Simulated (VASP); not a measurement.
A 63-atom supercell of CdTe (zinc blende) holds Te vacancy in charge state -1. It is relaxed twice, with the total moment held at 1 and at 3 μB. These are PBE GGA, VASP's PBE PAW potentials (set 64) (plane waves; VASP) values and carry that method's errors. Numerical set-up: PREC = Normal, LREAL = Auto, ISYM = 0, NELECT = 571.0, EDIFF = 1E-5, 400 eV cut-off, 1×1×1 Γ-centred mesh, Gaussian smearing of 0.050 eV, potentials Cd Te.

The cell is charged, with a uniform compensating background. The supercell is sampled at Γ alone, which is coarse: total energies, pressure and levels can be off, energies of defects by several tenths of an eV.

**Question.** Which spin state lies lower, and by how much?

**Answer.** The state with 1 μB lies lower, by 1.25 eV.

The cell is a supercell with a defect, built from CdTe (zinc blende).
